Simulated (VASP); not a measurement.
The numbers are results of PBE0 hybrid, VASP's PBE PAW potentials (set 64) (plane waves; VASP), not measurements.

The input files of a VASP run:

### INCAR
```
LWAVE  =  .FALSE.
HFRCUT  =  -1
ISMEAR  =  0
LMAXMIX  =  4
GGA  =  PE   # PBE
AEXX  =  0.25
ISYM  =  3
ALGO  =  Normal   # blocked Davidson
PRECFOCK  =  Fast
PREC  =  Accurate
ENCUT  =  400
SIGMA  =  0.01   # width (eV)
EDIFF  =  1E-6
SYSTEM  =  ZnO
NELM  =  100   # most electronic steps
ISIF  =  2   # forces and stress, cell fixed
LHFCALC  =  .TRUE.
LCHARG  =  .FALSE.
LASPH  =  .TRUE.   # aspherical one-centre terms
LREAL  =  .FALSE.   # projection in real space or not
```

File KPOINTS:
```
Automatic mesh
0
Gamma
3 3 2
0.5 0.5 0.5
```

POSCAR:
```
ZnO
1
    3.2622780000     0.0000000000     0.0000000000
   -1.6311390000     2.8252150000     0.0000000000
    0.0000000000     0.0000000000     5.2622700000
Zn O
2 2
Direct
  0.6666670000   0.3333330000   0.5005900000
  0.3333330000   0.6666670000   0.0005900000
  0.6666670000   0.3333330000   0.8797200000
  0.3333330000   0.6666670000   0.3797200000
```

POTCAR, in this order: Zn O (PBE.64 set). Program: vasp_std.

What VASP printed:

File OSZICAR:
```
       N       E                     dE             d eps       ncg     rms          rms(c)
DAV:   1    -0.671731060928E+03   -0.67173E+03   -0.16968E+04   176   0.211E+03
DAV:   2    -0.934278380792E+03   -0.26255E+03   -0.25478E+03   182   0.426E+02
DAV:   3    -0.960037208197E+03   -0.25759E+02   -0.25628E+02   212   0.138E+02
DAV:   4    -0.960362619637E+03   -0.32541E+00   -0.32532E+00   182   0.170E+01
DAV:   5    -0.278806997931E+02    0.93248E+03   -0.76416E+00   200   0.811E+01    0.169E+01
DAV:   6    -0.232719278780E+02    0.46088E+01   -0.10899E+01   264   0.622E+01    0.885E+00
DAV:   7    -0.242558061707E+02   -0.98388E+00   -0.59049E+00   194   0.204E+01    0.670E+00
DAV:   8    -0.241012623222E+02    0.15454E+00   -0.31207E-01   256   0.134E+01    0.327E+00
DAV:   9    -0.240806617094E+02    0.20601E-01   -0.27381E-01   208   0.441E+00    0.159E+00
DAV:  10    -0.240844043920E+02   -0.37427E-02   -0.20736E-02   250   0.390E+00    0.103E+00
DAV:  11    -0.240813122876E+02    0.30921E-02   -0.47516E-03   282   0.142E+00    0.651E-01
DAV:  12    -0.240815584834E+02   -0.24620E-03   -0.36525E-03   206   0.514E-01    0.392E-01
DAV:  13    -0.240815541773E+02    0.43061E-05   -0.25752E-04   230   0.322E-01    0.212E-01
DAV:  14    -0.240815691804E+02   -0.15003E-04   -0.15312E-04   200   0.108E-01    0.120E-01
DAV:  15    -0.240815882530E+02   -0.19073E-04   -0.15250E-05   268   0.843E-02    0.728E-02
DAV:  16    -0.240815970109E+02   -0.87579E-05   -0.98552E-06   232   0.488E-02    0.445E-02
DAV:  17    -0.240816029984E+02   -0.59875E-05   -0.65666E-06   194   0.226E-02    0.270E-02
DAV:  18    -0.240816060055E+02   -0.30072E-05   -0.11921E-06   136   0.115E-02    0.153E-02
DAV:  19    -0.240816074253E+02   -0.14197E-05   -0.49810E-07   124   0.827E-03    0.941E-03
DAV:  20    -0.240816081281E+02   -0.70277E-06   -0.35213E-07   106   0.581E-03
   1 F= -.24081608E+02 E0= -.24081608E+02  d E =-.191416E-14
```

**OUTCAR**
```
------------------------ aborting loop because EDIFF is reached ----------------------------------------
  FORCE on cell =-STRESS in cart. coord.  units (eV):
  Direction    XX          YY          ZZ          XY          YZ          ZX
  --------------------------------------------------------------------------------------
  Total       -2.5073668     -2.5073657     -2.5095300      0.0000000      0.0000000     -0.0000000
  in kB      -82.8290828    -82.8290463    -82.9005434      0.0000000      0.0000000     -0.0000000
  external PRESSURE =     -82.8528909 kB  Pullay stress =       0.0000000 kB
  volume of cell :       48.50
      direct lattice vectors                 reciprocal lattice vectors
     3.262278000  0.000000000  0.000000000     0.306534268  0.176977681  0.000000000
    -1.631139000  2.825215000  0.000000000     0.000000000  0.353955363  0.000000000
     0.000000000  0.000000000  5.262270000     0.000000000  0.000000000  0.190032058
  FREE ENERGIE OF THE ION-ELECTRON SYSTEM (eV)
  ---------------------------------------------------
  free  energy   TOTEN  =       -24.0816081281 eV

  energy  without entropy=      -24.0816081281  energy(sigma->0) =      -24.08160813

  exchange ACFDT corr.  =         0.00000000  see jH, gK, PRB 81, 115126
```
(Selected blocks of OUTCAR.)

OUTCAR:
```
 val. band max:       -0.9837148892   @ k =  -0.1667   0.1667   0.2500

 cond. band min:       4.6527685263   @ k =  -0.1667   0.1667   0.2500


 Fermi energy:        -0.9315537107

 k-point     1 :       0.1667    0.1667    0.2500
  band No.  band energies     occupation
      1     -19.5572      2.00000
      2     -19.2204      2.00000
      3      -7.2660      2.00000
      4      -7.1602      2.00000
      5      -7.0049      2.00000
      6      -6.9207      2.00000
      7      -6.7367      2.00000
      8      -6.7002      2.00000
      9      -6.2193      2.00000
     10      -6.1352      2.00000
     11      -6.0177      2.00000
     12      -5.8944      2.00000
     13      -4.3803      2.00000
     14      -3.3011      2.00000
     15      -3.0110      2.00000
     16      -2.4075      2.00000
     17      -1.5753      2.00000
     18      -1.4150      2.00000
     19       6.0683      0.00000
     20       8.5907      0.00000
     21      10.8371      0.00000
     22      11.6312      0.00000

 k-point     2 :       0.5000    0.1667    0.2500
  band No.  band energies     occupation
      1     -19.3030      2.00000
      2     -19.1403      2.00000
      3      -7.2207      2.00000
      4      -7.0254      2.00000
      5      -6.8966      2.00000
      6      -6.6708      2.00000
      7      -6.5458      2.00000
      8      -6.5373      2.00000
      9      -6.1685      2.00000
     10      -6.0817      2.00000
     11      -5.9463      2.00000
     12      -5.7706      2.00000
     13      -4.8633      2.00000
     14      -4.3425      2.00000
     15      -3.3930      2.00000
     16      -2.8836      2.00000
     17      -2.1980      2.00000
     18      -1.8272      2.00000
     19       7.8486      0.00000
     20       9.0723      0.00000
     21      10.3877      0.00000
     22      10.9946      0.00000

 k-point     3 :      -0.1667    0.1667    0.2500
  band No.  band energies     occupation
      1     -19.7786      2.00000
...
```

At this cut-off the stress carries a Pulay error, which pulls relaxed volumes low.

The structure comes from a computed database's ZnO entry; how it stands against other phases isn't given here. The cell was not relaxed at this level. The k-mesh is coarse (spacing up to 0.74 per Å, 2π included), so the numbers may not be converged in it. Its shift also leaves out Γ, where wurtzite ZnO has both its valence band maximum and its conduction band minimum. The band edges printed above are only those of the sampled points, and the gap between them is far larger than the true PBE0 gap. The run is one of a series of settings (KPOINTS 3×3×2 mesh shifted off Γ by (0.5, 0.5, 0.5) against the base run), some of them coarse on purpose.
